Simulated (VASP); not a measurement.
# CdSnAs2 (P-4m2) in VASP: notebook

CdSnAs2 is run at these levels: HSE06, r2SCAN; tasks: single point.

All numbers are computed with VASP 6.6.1; they aren't measurements. Logs are shortened: lines on timing, memory, paths and dates and some standing lists are left out, and cuts for length are marked.

## Step 1: The cell of the first run

Symmetry: P-4m2, No. 115, tetragonal system. The conventional cell has a = 4.280 Å, b = 4.280 Å, c = 5.934 Å, α = 90.00°, β = 90.00°, γ = 90.00°. Cd (site symmetry -4m2) has 4 As at 2.59 Å within 3.4 Å. Within 3.4 Å of As (site symmetry 2mm) lie 2 Cd at 2.59 Å and 2 Sn at 2.62 Å. Sn (site symmetry -4m2) has 4 As at 2.62 Å within 3.5 Å.

## Step 2: Single point, HSE06 (uniaxial z strain -4.2%)

POSCAR

```
CdSnAs2
1.0
    4.2804973334      0.0000000000      0.0000000000
    0.0000000000      4.2804973334      0.0000000000
    0.0000000000      0.0000000000      5.9340060764
Cd As Sn
1 2 1
Direct
    0.0000000000      0.0000000000      0.0000000000
    0.0000000000      0.5000000000      0.2461603120
    0.5000000000      0.0000000000      0.7538396880
    0.5000000000      0.5000000000      0.5000000000
```

INCAR.step1

```
SYSTEM = CdSnAs2
PREC = Accurate
ENCUT = 520
EDIFF = 1E-5
ISMEAR = -1
SIGMA = 0.02
LREAL = .False.
LASPH = .True.
NELM = 100
ALGO = Normal
ISIF = 2
LWAVE = .True.
LCHARG = .False.
GGA = PE
NBANDS = 26
```

INCAR.step2

```
SYSTEM = CdSnAs2
PREC = Accurate
ENCUT = 520
EDIFF = 1E-6
ISMEAR = -1
SIGMA = 0.02
LREAL = .False.
LASPH = .True.
NELM = 100
ALGO = Normal
ISIF = 2
LWAVE = .False.
LCHARG = .False.
GGA = PE
LHFCALC = .True.
HFSCREEN = 0.2079
PRECFOCK = Normal
ISTART = 1
NBANDS = 26
```

KPOINTS

```
Automatic mesh
0
Gamma
  4 4 4
  0 0 0
```

Potentials or basis: VASP PAW PBE potentials, release 64 (Cd, As, Sn_d).

Launch:

```sh
$ cat potpaw_PBE.64/Cd/POTCAR potpaw_PBE.64/As/POTCAR potpaw_PBE.64/Sn_d/POTCAR > POTCAR
$ cp INCAR.step1 INCAR
$ mpirun -np 1 vasp_std > vasp.out
$ cp INCAR.step2 INCAR
$ mpirun -np 1 vasp_std > vasp.out
```

OUTCAR:

```text
SYSTEM = CdSnAs2
   PREC = Accurate
   ENCUT = 520
   EDIFF = 1E-6
   ISMEAR = -1
   LREAL = .False.
   LASPH = .True.
   NELM = 100
   ISIF = 2
   GGA = PE
   LHFCALC = .True.
   HFSCREEN = 0.2079
   PRECFOCK = Normal
   ISTART = 1

 ion  position               nearest neighbor table
   1  0.000  0.000  0.000-   2 2.59   3 2.59   2 2.59   3 2.59
   2  0.000  0.500  0.246-   1 2.59   1 2.59   4 2.62   4 2.62
   3  0.500  0.000  0.754-   1 2.59   1 2.59   4 2.62   4 2.62
   4  0.500  0.500  0.500-   2 2.62   3 2.62   3 2.62   2 2.62

  LATTYP: Found a simple tetragonal cell.
 ALAT       =     4.2804973334
 C/A-ratio  =     1.3862889319

  Lattice vectors:

 A1 = (   4.2804973334,   0.0000000000,   0.0000000000)
 A2 = (   0.0000000000,   4.2804973334,   0.0000000000)
 A3 = (   0.0000000000,   0.0000000000,   5.9340060764)

Analysis of symmetry for initial positions (statically):
=====================================================================
 Subroutine PRICEL returns:
 Original cell was already a primitive cell.

 Routine SETGRP: Setting up the symmetry group for a
 simple tetragonal supercell.

 Subroutine GETGRP returns: Found  8 space group operations
 (whereof  8 operations were pure point group operations)
 out of a pool of 16 trial point group operations.

The static configuration has the point symmetry D_2d.

Analysis of symmetry for dynamics (positions and initial velocities):
=====================================================================
 Subroutine PRICEL returns:
 Original cell was already a primitive cell.

 Routine SETGRP: Setting up the symmetry group for a
 simple tetragonal supercell.

 Subroutine GETGRP returns: Found  8 space group operations
 (whereof  8 operations were pure point group operations)
 out of a pool of 16 trial point group operations.

The dynamic configuration has the point symmetry D_2d.

 Subroutine INISYM returns: Found  8 space group operations
 (whereof  8 operations are pure point group operations),
 and found     1 'primitive' translations

----------------------------------------------------------------------------------------

                                     Primitive cell

  volume of cell :     108.7268

  direct lattice vectors                    reciprocal lattice vectors
     4.280497333  0.000000000  0.000000000     0.233617714  0.000000000  0.000000000
     0.000000000  4.280497333  0.000000000     0.000000000  0.233617714  0.000000000
     0.000000000  0.000000000  5.934006076     0.000000000  0.000000000  0.168520218

  length of vectors
     4.280497333  4.280497333  5.934006076     0.233617714  0.233617714  0.168520218

  position of ions in fractional coordinates (direct lattice)
     0.000000000  0.000000000  0.000000000
     0.000000000  0.500000000  0.246160312
     0.500000000  0.000000000  0.753839688
     0.500000000  0.500000000  0.500000000

  ion indices of the primitive-cell ions
   primitive index   ion index
                 1           1
                 2           2
                 3           3
                 4           4

----------------------------------------------------------------------------------------

 KPOINTS: Automatic mesh

Automatic generation of k-mesh.
 Grid dimensions read from file:
 generate k-points for:    4    4    4

 Generating k-lattice:

  Cartesian coordinates                     Fractional coordinates (reciprocal lattice)
     0.058404428  0.000000000  0.000000000     0.250000000  0.000000000  0.000000000
     0.000000000  0.058404428  0.000000000     0.000000000  0.250000000  0.000000000
     0.000000000  0.000000000  0.042130055     0.000000000  0.000000000  0.250000000

  Length of vectors
     0.058404428  0.058404428  0.042130055

  Shift w.r.t. Gamma in fractional coordinates (k-lattice)
     0.000000000  0.000000000  0.000000000

 Subroutine IBZKPT returns following result:
 ===========================================

 Found     18 irreducible k-points:

 Following reciprocal coordinates:
            Coordinates               Weight
  0.000000  0.000000  0.000000      1.000000
  0.250000  0.000000  0.000000      4.000000
  0.500000  0.000000  0.000000      2.000000
  0.250000  0.250000  0.000000      4.000000
  0.500000  0.250000  0.000000      4.000000
  0.500000  0.500000  0.000000      1.000000
[... 10 lines left out ...]
  0.500000  0.250000  0.500000      4.000000
  0.500000  0.500000  0.500000      1.000000
   k-points           NKPTS =     18   k-points in BZ     NKDIM =     64   number of bands    NBANDS=     26
   number of dos      NEDOS =    301   number of ions     NIONS =      4
   total plane-waves  NPLWV =  49152
   dimension x,y,z NGX =    32 NGY =   32 NGZ =   48
   dimension x,y,z NGXF=    64 NGYF=   64 NGZF=   96
   ions per type =               1   2   1
   NGX,Y,Z   is equivalent  to a cutoff of  12.43, 12.43, 13.45 a.u.
   NGXF,Y,Z  is equivalent  to a cutoff of  24.86, 24.86, 26.90 a.u.
 SYSTEM =  CdSnAs2
   PREC   = accura    normal or accurate (medium, high low for compatibility)
   ISTART =      1    job   : 0-new  1-cont  2-samecut
   ICHARG =      0    charge: 1-file 2-atom 10-const
   ISPIN  =      1    spin polarized calculation?
   LNONCOLLINEAR =      F non collinear calculations
   LSORBIT =      F    spin-orbit coupling
   LASPH  =      T    aspherical Exc in radial PAW
   ENCUT  =  520.0 eV  38.22 Ry    6.18 a.u.   7.96  7.96 11.03*2*pi/ulx,y,z
   NELM   =    100;   NELMIN=  2; NELMDL=  0     # of ELM steps
   EDIFF  = 0.1E-05   stopping-criterion for ELM
   LREAL  =      F    real-space projection
   EDIFFG = 0.1E-04   stopping-criterion for IOM
   NSW    =      0    number of steps for IOM
   IBRION =     -1    ionic relax: 0-MD 1-quasi-New 2-CG
   NFREE  =      0    steps in history (QN), initial steepest desc. (CG)
   ISIF   =      2    stress and relaxation
   ISYM   =      3    0-nonsym 1-usesym 2-fastsym
   POTIM  = 0.5000    time-step for ionic-motion
   TEBEG  =    0.0;   TEEND  =   0.0 temperature during run
   PSTRESS=    0.0 pullay stress
   NELECT =      36.0000    total number of electrons
   NUPDOWN=      -1.0000    fix difference up-down
   EMIN   =  10.00;   EMAX   =-10.00  energy-range for DOS
   EFERMI =   0.00;   METHOD = LEGACY
   ISMEAR =    -1;   SIGMA  =   0.02  broadening in eV -4-tet -1-fermi 0-gaus
   EFERMI_NEDOS =   21; number of points for ismear=-14 and -15
   IALGO  =     38    algorithm
   IMIX   =      1    mixing-type and parameters
     AMIX     =   0.40;   BMIX     =  1.00
     AMIX_MAG =   1.60;   BMIX_MAG =  1.00
  volume/ion in A,a.u.               =      27.18       183.43
  Fermi-wavevector in a.u.,A,eV,Ry     =   1.132566  2.140239 17.452271  1.282706
  Thomas-Fermi vector in A             =   2.269267
   LORBIT       =      0    0 simple, 1 ext, 2 COOP (PROOUT), +10 PAW based schemes
   GGA     = PE    functional components
   LHFCALC =     T    Hartree Fock is set to
   PRECFOCK=normal    Normal, Fast or Accurate (Low or Medium for compatibility)
   ENCUT4O =  -1.0   cutoff for four orbital integrals eV
   NKREDX  =     1    reduce k-point grid by
   NKREDY  =     1    reduce k-point grid by
   NKREDZ  =     1    reduce k-point grid by
   AEXX    =    0.2500 exact exchange contribution
   HFSCREEN=    0.2079 screening length (either q_TF or 0.3 A-1)
   HFSCREENC=   0.2079 screening length for correlation (either q_TF or 0.3 A-1)
   ENCUTFOCK=  -1.0 apply spherical cutoff to Coloumb kernel
   IVDW    =     0    specifies the selected vdW correction
   LEPSILON=     F    determine dielectric tensor
   LRPA    =     F    only Hartree local field effects (RPA)
 non-spin polarized calculation
  energy-cutoff  :      520.00
  volume of cell :      108.73
 maximum number of plane-waves:      2960
 NGX is ok and might be reduce to    32
  NGX = 24; NGY = 24; NGZ = 36

 number of electron      36.0000012 magnetization

 Free energy of the ion-electron system (eV)
  ---------------------------------------------------
  ext. energy  EPLUGINS =         0.00000000
  ---------------------------------------------------
  free energy    TOTEN  =       -17.20090384 eV

  energy without entropy =      -17.19972603  energy(sigma->0) =      -17.20031494

 E-fermi :   3.3427     XC(G=0):  -7.6599

 val. band max:        3.3092949075   @ k =   0.0000   0.0000   0.0000
 cond. band min:       3.3495050547   @ k =   0.0000   0.0000   0.0000
 fundamental gap:      0.0402101472
 Fermi energy:         3.3427298538

 k-point     1 :       0.0000    0.0000    0.0000
  band No.  band energies     occupation
      1     -20.6033      2.00000
      2     -20.6033      2.00000
      3     -20.5974      2.00000
      4     -20.5763      2.00000
      5     -20.5181      2.00000
      6     -10.2521      2.00000
[... 18 lines left out ...]
     25      11.6024      0.00000
     26      13.5545      0.00000

 k-point     2 :       0.2500    0.0000    0.0000
  band No.  band energies     occupation
      1     -20.6121      2.00000
      2     -20.6030      2.00000
      3     -20.5874      2.00000
      4     -20.5725      2.00000
      5     -20.5202      2.00000
      6      -9.8906      2.00000
[... 18 lines left out ...]
     25      11.6136      0.00000
     26      11.7072      0.00000

 k-point     3 :       0.5000    0.0000    0.0000
  band No.  band energies     occupation
      1     -20.6179      2.00000
      2     -20.6027      2.00000
      3     -20.5836      2.00000
      4     -20.5654      2.00000
      5     -20.5224      2.00000
      6      -9.3180      2.00000
[... 398 lines left out ...]
 k-point    17 :       0.5000    0.2500    0.5000
  band No.  band energies     occupation
      1     -20.6178      2.00000
      2     -20.6110      2.00000
      3     -20.5722      2.00000
      4     -20.5630      2.00000
      5     -20.5249      2.00000
      6      -8.9784      2.00000
[... 18 lines left out ...]
     25      10.6017      0.00000
     26      11.9829      0.00000

 k-point    18 :       0.5000    0.5000    0.5000
  band No.  band energies     occupation
      1     -20.6173      2.00000
      2     -20.6173      2.00000
      3     -20.5679      2.00000
      4     -20.5557      2.00000
      5     -20.5273      2.00000
      6      -8.5603      2.00000
[... 18 lines left out ...]
     25       9.8646      0.00000
     26      10.5348      0.00000

------------------------ aborting loop because EDIFF is reached ----------------------------------------

  FORCE on cell =-STRESS in cart. coord.  units (eV):
  Direction    XX          YY          ZZ          XY          YZ          ZX
  --------------------------------------------------------------------------------------
  -------------------------------------------------------------------------------------
  Total        1.5726897      1.5726897      2.1980456      0.0000000      0.0000000      0.0000000
  in kB       23.1748630     23.1748630     32.3899920      0.0000000      0.0000000      0.0000000
  external PRESSURE =      26.2465726 kB  Pullay stress =       0.0000000 kB

 VOLUME and BASIS-vectors are now :
 -----------------------------------------------------------------------------
  energy-cutoff  :      520.00
  volume of cell :      108.73
      direct lattice vectors                 reciprocal lattice vectors
     4.280497333  0.000000000  0.000000000     0.233617714  0.000000000  0.000000000
     0.000000000  4.280497333  0.000000000     0.000000000  0.233617714  0.000000000
     0.000000000  0.000000000  5.934006076     0.000000000  0.000000000  0.168520218

 POSITION                                       TOTAL-FORCE (eV/Angst)
 -----------------------------------------------------------------------------------
      0.00000      0.00000      0.00000         0.000000     -0.000000      0.000000
      0.00000      2.14025      1.46072         0.000000      0.000000      0.123924
      2.14025      0.00000      4.47329         0.000000      0.000000     -0.123924
      2.14025      2.14025      2.96700         0.000000      0.000000      0.000000
 -----------------------------------------------------------------------------------
    total drift:                                0.000005     -0.000010      0.000014

  FREE ENERGIE OF THE ION-ELECTRON SYSTEM (eV)
  ---------------------------------------------------
  free  energy   TOTEN  =       -17.2009038450 eV

  energy  without entropy=      -17.1997260264  energy(sigma->0) =      -17.20031494
```

Run time: 41 min. Hardware: 1 thread of Intel Xeon 6975P-C (Granite Rapids), shared host; peak memory 0.39 GiB.

Results:

| Quantity | Value |
| --- | --- |
| Free energy | -17.2009 eV |
| Pressure | 2.6 GPa |
| Largest force | 0.124 eV/Å |
| Band gap on the k mesh | 0.04 eV |

Forces in eV/Å, atoms in the order of the input:
```
Cd   0.000  0.000  0.000
As   0.000  0.000  0.124
As   0.000  0.000 -0.124
Sn   0.000  0.000  0.000
```

Caveat: the cell differs from its parent crystal (uniaxial z strain -4.2%); the PAW data sets were made with another functional, which shifts forces and pressure a little; spin-orbit coupling is left out, which moves the levels of the heavy elements.

## Step 3: Single point, r2SCAN (uniaxial z strain -4.2%)

POSCAR is that of step 2.

INCAR.step1

```
SYSTEM = CdSnAs2
ALGO = Normal ; EDIFF = 1E-4
ENCUT = 520 ; GGA = PE
ISMEAR = -1 ; LASPH = .True.
LCHARG = .False. ; LREAL = .False.
LWAVE = .True. ; NBANDS = 26
NELM = 100 ; PREC = Accurate
SIGMA = 0.02
```

INCAR.step2

```
SYSTEM = CdSnAs2
ALGO = Normal ; EDIFF = 1E-6
ENCUT = 520 ; ISIF = 2
ISMEAR = -1 ; ISTART = 1
LASPH = .True. ; LCHARG = .True.
LELF = .True. ; LMIXTAU = .True.
LREAL = .False. ; LVHAR = .True.
LWAVE = .False. ; METAGGA = R2SCAN
NBANDS = 26 ; NELM = 100
PREC = Accurate ; SIGMA = 0.02
```

KPOINTS

```
k-points
0
Gamma
  6 6 4
  0 0 0
```

Potentials or basis: VASP PAW PBE potentials, release 64 (Cd, As, Sn_d).

Launch:

```sh
$ cat potpaw_PBE.64/Cd/POTCAR potpaw_PBE.64/As/POTCAR potpaw_PBE.64/Sn_d/POTCAR > POTCAR
$ cp INCAR.step1 INCAR
$ mpirun -np 1 vasp_std > vasp.out
$ cp INCAR.step2 INCAR
$ mpirun -np 1 vasp_std > vasp.out
```

OUTCAR:

```text
SYSTEM = CdSnAs2
   EDIFF = 1E-6
   ENCUT = 520
   ISIF = 2
   ISMEAR = -1
   ISTART = 1
   LASPH = .True.
   LREAL = .False.
   METAGGA = R2SCAN
   NELM = 100
   PREC = Accurate

 ion  position               nearest neighbor table
   1  0.000  0.000  0.000-   2 2.59   3 2.59   2 2.59   3 2.59
   2  0.000  0.500  0.246-   1 2.59   1 2.59   4 2.62   4 2.62
   3  0.500  0.000  0.754-   1 2.59   1 2.59   4 2.62   4 2.62
   4  0.500  0.500  0.500-   2 2.62   3 2.62   3 2.62   2 2.62

  LATTYP: Found a simple tetragonal cell.
 ALAT       =     4.2804973334
 C/A-ratio  =     1.3862889319

  Lattice vectors:

 A1 = (   4.2804973334,   0.0000000000,   0.0000000000)
 A2 = (   0.0000000000,   4.2804973334,   0.0000000000)
 A3 = (   0.0000000000,   0.0000000000,   5.9340060764)

Analysis of symmetry for initial positions (statically):
=====================================================================
 Subroutine PRICEL returns:
 Original cell was already a primitive cell.

 Routine SETGRP: Setting up the symmetry group for a
 simple tetragonal supercell.

 Subroutine GETGRP returns: Found  8 space group operations
[... 168 lines left out ...]

 E-fermi :   3.5015     XC(G=0):  -9.7779

 val. band max:        3.4589398592   @ k =   0.0000   0.0000   0.0000
 cond. band min:       3.5042422921   @ k =   0.0000   0.0000   0.0000
 fundamental gap:      0.0453024328
 Fermi energy:         3.5015113212

 k-point     1 :       0.0000    0.0000    0.0000
  band No.  band energies     occupation
      1     -18.9893      2.00000
      2     -18.9875      2.00000
      3     -18.9875      2.00000
      4     -18.9539      2.00000
      5     -18.8997      2.00000
      6      -9.3476      2.00000
[... 685 lines left out ...]
     25      10.7941      0.00000
     26      10.7941      0.00000

 [... further k-points ...]

------------------------ aborting loop because EDIFF is reached ----------------------------------------

  FORCE on cell =-STRESS in cart. coord.  units (eV):
  Direction    XX          YY          ZZ          XY          YZ          ZX
  --------------------------------------------------------------------------------------
  -------------------------------------------------------------------------------------
  Total        1.5373373      1.5373373      2.4422585      0.0000000      0.0000000      0.0000000
  in kB       22.6539165     22.6539165     35.9886674      0.0000000      0.0000000      0.0000000
  external PRESSURE =      27.0988335 kB  Pullay stress =       0.0000000 kB

 VOLUME and BASIS-vectors are now :
 -----------------------------------------------------------------------------
  energy-cutoff  :      520.00
  volume of cell :      108.73
      direct lattice vectors                 reciprocal lattice vectors
     4.280497333  0.000000000  0.000000000     0.233617714  0.000000000  0.000000000
     0.000000000  4.280497333  0.000000000     0.000000000  0.233617714  0.000000000
     0.000000000  0.000000000  5.934006076     0.000000000  0.000000000  0.168520218

 POSITION                                       TOTAL-FORCE (eV/Angst)
 -----------------------------------------------------------------------------------
      0.00000      0.00000      0.00000         0.000000     -0.000000      0.000000
      0.00000      2.14025      1.46072         0.000000     -0.000000      0.011113
      2.14025      0.00000      4.47329        -0.000000     -0.000000     -0.011113
      2.14025      2.14025      2.96700         0.000000      0.000000      0.000000
 -----------------------------------------------------------------------------------
    total drift:                                0.000000      0.000000     -0.000000

  FREE ENERGIE OF THE ION-ELECTRON SYSTEM (eV)
  ---------------------------------------------------
  free  energy   TOTEN  =       -74.8914821332 eV

  energy  without entropy=      -74.8907601223  energy(sigma->0) =      -74.89112113
```

It took 2.6 min on 1 thread of Intel Xeon 6975P-C (Granite Rapids), shared host; peak memory 0.28 GiB.

Results:

* Free energy: -74.8915 eV
* Pressure: 2.7 GPa
* Largest force: 0.011 eV/Å
* Band gap on the k mesh: zero (filled and empty bands touch)

Forces in eV/Å, atoms in the order of the input:
```
Cd   0.000  0.000  0.000
As   0.000  0.000  0.011
As   0.000  0.000 -0.011
Sn   0.000  0.000  0.000
```

Levels at points of the mesh, in eV from the Fermi level:
| k point | band 14 | band 15 | band 16 | band 17 | band 18 | band 19 | band 20 | band 21 | band 22 | band 23 |
| --- | --- | --- | --- | --- | --- | --- | --- | --- | --- | --- |
| (0.00, 0.00, 0.00) | -3.02 | -3.02 | -0.28 | -0.04 | 0.00 | 0.00 | 1.07 | 2.52 | 3.79 | 3.79 |
| (0.50, 0.00, 0.00) | -4.09 | -3.24 | -3.06 | -2.18 | -0.62 | 1.33 | 4.18 | 4.39 | 4.61 | 5.21 |
| (0.50, 0.50, 0.00) | -4.77 | -3.54 | -2.68 | -2.68 | -1.75 | 1.49 | 1.61 | 1.61 | 3.12 | 8.26 |
| (0.00, 0.00, 0.50) | -3.17 | -2.49 | -2.49 | -1.12 | -1.12 | 1.25 | 1.62 | 3.60 | 4.12 | 5.53 |
| (0.50, 0.00, 0.50) | -5.36 | -2.15 | -1.53 | -0.78 | -0.52 | 0.04 | 2.19 | 3.86 | 4.21 | 5.32 |
| (0.50, 0.50, 0.50) | -4.43 | -3.90 | -3.29 | -3.29 | -2.70 | 3.34 | 4.17 | 4.17 | 5.79 | 5.79 |

Caveat: the cell differs from its parent crystal (uniaxial z strain -4.2%); semilocal functionals underestimate gaps, and a narrow one can read as zero; the PAW data sets were made with another functional, which shifts forces and pressure a little; spin-orbit coupling is left out, which moves the levels of the heavy elements.

The gap in the log of VASP goes by the Fermi energy; the results here count the filled bands.